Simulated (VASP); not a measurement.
# Ti3Ga (Fm-3m) in VASP: further runs

The runs below take Ti3Ga through relaxation of cell and atoms, with PBEsol.

All numbers are computed with VASP 6.6.1; they aren't measurements. Logs are shortened: lines on timing, memory, paths and dates and some standing lists are left out, and cuts for length are marked.

## 1. The cell of the first run

The structure is cubic, space group Fm-3m (No. 225). Conventional cell: a = 6.308 Å, b = 6.308 Å, c = 6.308 Å, α = 90.00°, β = 90.00°, γ = 90.00°. Ga (site symmetry m-3m) has 14 Ti at 2.73 to 3.15 Å within 3.6 Å. Ti (site symmetry m-3m) has 8 Ti at 2.73 Å and 6 Ga at 3.15 Å within 3.6 Å. Within 3.6 Å of Ti (site symmetry -43m) lie 4 Ga at 2.73 Å and 10 Ti at 2.73 to 3.15 Å.

## 2. Relaxation of cell and atoms, PBEsol

Input file INCAR:

```
SYSTEM = Ti3Ga
PREC = Accurate ; ENCUT = 600
EDIFF = 1E-6 ; ISMEAR = 1
SIGMA = 0.1 ; LREAL = .FALSE.
LASPH = .TRUE. ; NELM = 100
ALGO = Normal ; ISIF = 3
LWAVE = .FALSE. ; LCHARG = .FALSE.
GGA = PS ; IBRION = 2
NSW = 80 ; EDIFFG = -0.01
```

Input file KPOINTS:

```
Automatic mesh
0
G
  6 6 6
  0 0 0
```

Input file POSCAR:

```
Ti3Ga
1.0
    0.0000000000      3.1537750685      3.1537750685
    3.1537750685      0.0000000000      3.1537750685
    3.1537750685      3.1537750685      0.0000000000
Ga Ti
1 3
Direct
    0.0000000000      0.0000000000      0.0000000000
    0.5000000000      0.5000000000      0.5000000000
    0.2500000000      0.2500000000      0.2500000000
    0.7500000000      0.7500000000      0.7500000000
```

Potentials or basis: VASP PAW PBE potentials, release 64 (Ga_d, Ti_sv).

Launch:

```console
> cat potpaw_PBE.64/Ga_d/POTCAR potpaw_PBE.64/Ti_sv/POTCAR > POTCAR
> mpirun -np 1 vasp_std > vasp.out
```

OUTCAR:

```text
SYSTEM = Ti3Ga
   PREC = Accurate
   ENCUT = 600
   EDIFF = 1E-6
   ISMEAR = 1
   LREAL = .FALSE.
   LASPH = .TRUE.
   NELM = 100
   ISIF = 3
   GGA = PS
   IBRION = 2
   NSW = 80
   EDIFFG = -0.01

 ion  position               nearest neighbor table
   1  0.000  0.000  0.000-   4 2.73   4 2.73   4 2.73   3 2.73   4 2.73   3 2.73   3 2.73   3 2.73

   2  0.500  0.500  0.500-   3 2.73   3 2.73   3 2.73   3 2.73   4 2.73   4 2.73   4 2.73   4 2.73

   3  0.250  0.250  0.250-   1 2.73   1 2.73   1 2.73   1 2.73   2 2.73   2 2.73   2 2.73   2 2.73

   4  0.750  0.750  0.750-   2 2.73   2 2.73   2 2.73   1 2.73   2 2.73   1 2.73   1 2.73   1 2.73

  LATTYP: Found a face centered cubic cell.
 ALAT       =     6.3075501370

  Lattice vectors:

 A1 = (   0.0000000000,   3.1537750685,   3.1537750685)
 A2 = (   3.1537750685,   0.0000000000,   3.1537750685)
 A3 = (   3.1537750685,   3.1537750685,   0.0000000000)

Analysis of symmetry for initial positions (statically):
=====================================================================
 Subroutine PRICEL returns:
 Original cell was already a primitive cell.

 Routine SETGRP: Setting up the symmetry group for a
 face centered cubic supercell.

 Subroutine GETGRP returns: Found 48 space group operations
 (whereof 48 operations were pure point group operations)
 out of a pool of 48 trial point group operations.

The static configuration has the point symmetry O_h .

Analysis of symmetry for dynamics (positions and initial velocities):
=====================================================================
 Subroutine PRICEL returns:
 Original cell was already a primitive cell.

 Routine SETGRP: Setting up the symmetry group for a
 face centered cubic supercell.

 Subroutine GETGRP returns: Found 48 space group operations
 (whereof 48 operations were pure point group operations)
 out of a pool of 48 trial point group operations.

The dynamic configuration has the point symmetry O_h .

 Subroutine INISYM returns: Found 48 space group operations
 (whereof 48 operations are pure point group operations),
 and found     1 'primitive' translations

----------------------------------------------------------------------------------------

                                     Primitive cell

  volume of cell :      62.7368

  direct lattice vectors                    reciprocal lattice vectors
     0.000000000  3.153775068  3.153775068    -0.158540159  0.158540159  0.158540159
     3.153775068  0.000000000  3.153775068     0.158540159 -0.158540159  0.158540159
     3.153775068  3.153775068  0.000000000     0.158540159  0.158540159 -0.158540159

  length of vectors
     4.460111475  4.460111475  4.460111475     0.274599610  0.274599610  0.274599610

  position of ions in fractional coordinates (direct lattice)
     0.000000000  0.000000000  0.000000000
     0.500000000  0.500000000  0.500000000
     0.250000000  0.250000000  0.250000000
     0.750000000  0.750000000  0.750000000

  ion indices of the primitive-cell ions
   primitive index   ion index
                 1           1
                 2           2
                 3           3
                 4           4

----------------------------------------------------------------------------------------

 KPOINTS: Automatic mesh

Automatic generation of k-mesh.
 Grid dimensions read from file:
 generate k-points for:    6    6    6

 Generating k-lattice:

  Cartesian coordinates                     Fractional coordinates (reciprocal lattice)
[... 52 lines left out ...]
   LREAL  =      F    real-space projection
   EDIFFG = -.1E-01   stopping-criterion for IOM
   NSW    =     80    number of steps for IOM
   IBRION =      2    ionic relax: 0-MD 1-quasi-New 2-CG
   NFREE  =      1    steps in history (QN), initial steepest desc. (CG)
   ISIF   =      3    stress and relaxation
   ISYM   =      2    0-nonsym 1-usesym 2-fastsym
   POTIM  = 0.5000    time-step for ionic-motion
   TEBEG  =    0.0;   TEEND  =   0.0 temperature during run
   PSTRESS=    0.0 pullay stress
   NELECT =      49.0000    total number of electrons
   NUPDOWN=      -1.0000    fix difference up-down
   EMIN   =  10.00;   EMAX   =-10.00  energy-range for DOS
   EFERMI =   0.00;   METHOD = LEGACY
   ISMEAR =     1;   SIGMA  =   0.10  broadening in eV -4-tet -1-fermi 0-gaus
   EFERMI_NEDOS =   21; number of points for ismear=-14 and -15
   IALGO  =     38    algorithm
   IMIX   =      4    mixing-type and parameters
     AMIX     =   0.40;   BMIX     =  1.00
     AMIX_MAG =   1.60;   BMIX_MAG =  1.00
  volume/ion in A,a.u.               =      15.68       105.84
  Fermi-wavevector in a.u.,A,eV,Ry     =   1.507646  2.849038 30.926008  2.272997
  Thomas-Fermi vector in A             =   2.618205
   LORBIT       =      0    0 simple, 1 ext, 2 COOP (PROOUT), +10 PAW based schemes
   GGA     = PS    functional components
   LHFCALC =     F    Hartree Fock is set to
   AEXX    =    0.0000 exact exchange contribution
   IVDW    =     0    specifies the selected vdW correction
   LEPSILON=     F    determine dielectric tensor
   LRPA    =     F    only Hartree local field effects (RPA)
 conjugate gradient relaxation of ions
 non-spin polarized calculation
 Methfessel and Paxton  Order N= 1 SIGMA  =   0.10
  energy-cutoff  :      600.00
  volume of cell :       62.74
 maximum number of plane-waves:      2121
   NGX = 17   NGY = 17   NGZ = 17

--------------------------------------- Ionic step        1  -------------------------------------------

 number of electron      49.0000000 magnetization

 Free energy of the ion-electron system (eV)
  ---------------------------------------------------
  ext. energy  EPLUGINS =         0.00000000
  ---------------------------------------------------
  free energy    TOTEN  =       -29.20204256 eV

  energy without entropy =      -29.19610814  energy(sigma->0) =      -29.20006442

------------------------ aborting loop because EDIFF is reached ----------------------------------------

  FORCE on cell =-STRESS in cart. coord.  units (eV):
  Direction    XX          YY          ZZ          XY          YZ          ZX
  --------------------------------------------------------------------------------------
  -------------------------------------------------------------------------------------
  Total       -0.0573001     -0.0573001     -0.0573001     -0.0000000     -0.0000000     -0.0000000
  in kB       -1.4633360     -1.4633360     -1.4633360     -0.0000000     -0.0000000     -0.0000000
  external PRESSURE =      -1.4633360 kB  Pullay stress =       0.0000000 kB

 VOLUME and BASIS-vectors are now :
 -----------------------------------------------------------------------------
  energy-cutoff  :      600.00
  volume of cell :       62.74
      direct lattice vectors                 reciprocal lattice vectors
     0.000000000  3.153775068  3.153775068    -0.158540159  0.158540159  0.158540159
     3.153775068  0.000000000  3.153775068     0.158540159 -0.158540159  0.158540159
     3.153775068  3.153775068  0.000000000     0.158540159  0.158540159 -0.158540159

 POSITION                                       TOTAL-FORCE (eV/Angst)
 -----------------------------------------------------------------------------------
      0.00000      0.00000      0.00000         0.000000      0.000000      0.000000
      3.15378      3.15378      3.15378         0.000000      0.000000      0.000000
      1.57689      1.57689      1.57689        -0.000000     -0.000000     -0.000000
      4.73066      4.73066      4.73066         0.000000      0.000000      0.000000
 -----------------------------------------------------------------------------------
    total drift:                                0.000000      0.000000      0.000000

  FREE ENERGIE OF THE ION-ELECTRON SYSTEM (eV)
  ---------------------------------------------------
  free  energy   TOTEN  =       -29.2020425597 eV

  energy  without entropy=      -29.1961081442  energy(sigma->0) =      -29.20006442

--------------------------------------- Ionic step        2  -------------------------------------------

 number of electron      48.9999998 magnetization

 Free energy of the ion-electron system (eV)
  ---------------------------------------------------
  ext. energy  EPLUGINS =         0.00000000
  ---------------------------------------------------
  free energy    TOTEN  =       -29.20207041 eV

  energy without entropy =      -29.19619281  energy(sigma->0) =      -29.20011121

 E-fermi :   8.5764     XC(G=0): -12.1385

 val. band max:        8.5752153130   @ k =   0.5000   0.3333   0.0000
 cond. band min:       8.5894925710   @ k =  -0.3333   0.1667   0.0000
 fundamental gap:      0.0142772580
 Fermi energy:         8.5763860027

 k-point     1 :       0.0000    0.0000    0.0000
  band No.  band energies     occupation
      1     -47.7388      2.00000
      2     -47.6517      2.00000
      3     -47.3163      2.00000
      4     -24.1391      2.00000
      5     -24.1391      2.00000
      6     -24.1391      2.00000
[... 501 lines left out ...]
     28       9.5943     -0.00000
     29      10.5444     -0.00000

------------------------ aborting loop because EDIFF is reached ----------------------------------------

  FORCE on cell =-STRESS in cart. coord.  units (eV):
  Direction    XX          YY          ZZ          XY          YZ          ZX
  --------------------------------------------------------------------------------------
  -------------------------------------------------------------------------------------
  Total        0.0309951      0.0309951      0.0309951     -0.0000000     -0.0000000      0.0000000
  in kB        0.7932003      0.7932003      0.7932003     -0.0000000     -0.0000000      0.0000000
  external PRESSURE =       0.7932003 kB  Pullay stress =       0.0000000 kB

 VOLUME and BASIS-vectors are now :
 -----------------------------------------------------------------------------
  energy-cutoff  :      600.00
  volume of cell :       62.61
      direct lattice vectors                 reciprocal lattice vectors
    -0.000000000  3.151595565  3.151595565    -0.158649798  0.158649798  0.158649798
     3.151595565 -0.000000000  3.151595565     0.158649798 -0.158649798  0.158649798
     3.151595565  3.151595565 -0.000000000     0.158649798  0.158649798 -0.158649798

 POSITION                                       TOTAL-FORCE (eV/Angst)
 -----------------------------------------------------------------------------------
      3.15160     -0.00000      3.15160         0.000000      0.000000      0.000000
      3.15160      3.15160      3.15160         0.000000      0.000000      0.000000
      1.57580      1.57580      1.57580        -0.000000     -0.000000     -0.000000
      4.72739      4.72739      4.72739         0.000000      0.000000     -0.000000
 -----------------------------------------------------------------------------------
    total drift:                                0.000000      0.000000      0.000000

  FREE ENERGIE OF THE ION-ELECTRON SYSTEM (eV)
  ---------------------------------------------------
  free  energy   TOTEN  =       -29.2020704108 eV

  energy  without entropy=      -29.1961928149  energy(sigma->0) =      -29.20011121

 reached required accuracy - stopping structural energy minimisation
```

It took 29 s on 1 thread of Intel Xeon 6975P-C (Granite Rapids), shared host; peak memory 0.22 GiB.

Results:

* Free energy: -29.2021 eV
* Relaxed volume: 15.65 Å³/atom
* Relaxed cell: a = 4.457 Å, b = 4.457 Å, c = 4.457 Å, α = 60.00°, β = 60.00°, γ = 60.00°
* Space group after relaxing (to 0.1 Å): Fm-3m (No. 225)
* Energy gained by relaxing: 0.0 meV/atom
* Ionic steps: 2
* Pressure after relaxing: 0.1 GPa
* Band gap on the k mesh: zero (an odd number of electrons rules out a gap without spin polarisation)

Final structure:
```
Ga Ti
1.0
     0.00000    3.15160    3.15160
     3.15160    0.00000    3.15160
     3.15160    3.15160    0.00000
Ga Ti
1 3
Direct
  0.00000 0.00000 0.00000
  0.50000 0.50000 0.50000
  0.25000 0.25000 0.25000
  0.75000 0.75000 0.75000
```

Caveat: the PAW data sets were made with another functional, which shifts forces and pressure a little.

## 3. Relaxation of cell and atoms, PBEsol

This run uses another cell than the first one, of 17.08 Å³/atom.

Input file INCAR:

```
ALGO = Normal
EDIFF = 1E-7
EDIFFG = -0.01
ENCUT = 500
GGA = PS
GGA_COMPAT = False
IBRION = 2
ISIF = 3
ISMEAR = 1
LASPH = True
LCHARG = False
LREAL = False
LWAVE = False
NELM = 120
NELMIN = 4
NSW = 80
PREC = Accurate
SIGMA = 0.1
```

Input file KPOINTS:

```
k-points
0
Gamma
  6 6 6
```

Input file POSCAR:

```
Ti3Ga
1.0
    0.0000000000      3.2450000000      3.2450000000
    3.2450000000      0.0000000000      3.2450000000
    3.2450000000      3.2450000000      0.0000000000
Ga Ti
1 3
Direct
    0.0000000000      0.0000000000      0.0000000000
    0.5000000000      0.5000000000      0.5000000000
    0.2500000000      0.2500000000      0.2500000000
    0.7500000000      0.7500000000      0.7500000000
```

Potentials or basis: VASP PAW PBE potentials, release 64 (Ga_d, Ti_sv).

Launch:

```console
> cat potpaw_PBE.64/Ga_d/POTCAR potpaw_PBE.64/Ti_sv/POTCAR > POTCAR
> mpirun -np 1 vasp_std > vasp.out
```

Wall time 100 s (1 thread of Intel Xeon Platinum 8488C (Sapphire Rapids), shared host); peak memory 0.22 GiB.

The run converged. Its results:

| Property | Result |
| --- | --- |
| Free energy | -29.2040 eV |
| Relaxed volume | 15.67 Å³/atom |
| Relaxed cell | a = 4.459 Å, b = 4.459 Å, c = 4.459 Å, α = 60.00°, β = 60.00°, γ = 60.00° |
| Space group after relaxing (to 0.1 Å) | Fm-3m (No. 225) |
| Energy gained by relaxing | 43.2 meV/atom |
| Ionic steps | 3 |
| Pressure after relaxing | 0.0 GPa |
| Band gap on the k mesh | zero (an odd number of electrons rules out a gap without spin polarisation) |

Step by step:
```
step  energy change (eV)  largest force (eV/Å)  pressure (GPa)  volume (Å³)
   1              0.0000                0.0000           -9.11        68.34
   2             -0.0902                0.0000            7.95        59.18
   3             -0.1730                0.0000           -0.04        62.69
```

Final structure:
```yaml
crystal:
  lattice:
    - [0.00000, 3.15306, 3.15306]
    - [3.15306, 0.00000, 3.15306]
    - [3.15306, 3.15306, 0.00000]
  atoms:
    - { symbol: Ga, position: [0.00000, 0.00000, 0.00000] }
    - { symbol: Ti, position: [0.50000, 0.50000, 0.50000] }
    - { symbol: Ti, position: [0.25000, 0.25000, 0.25000] }
    - { symbol: Ti, position: [0.75000, 0.75000, 0.75000] }
```

Levels at points of the mesh, in eV from the Fermi level:
| k point | band 22 | band 23 | band 24 | band 25 | band 26 | band 27 |
| --- | --- | --- | --- | --- | --- | --- |
| (0.00, 0.00, 0.00) | -1.69 | -1.69 | 0.05 | 0.05 | 0.05 | 2.60 |
| (0.50, 0.00, 0.00) | -0.48 | -0.42 | -0.42 | 0.07 | 0.07 | 1.03 |
| (0.50, 0.50, 0.00) | -0.81 | -0.81 | -0.25 | -0.14 | -0.14 | 1.24 |

Caveat: the PAW data sets were made with another functional, which shifts forces and pressure a little.
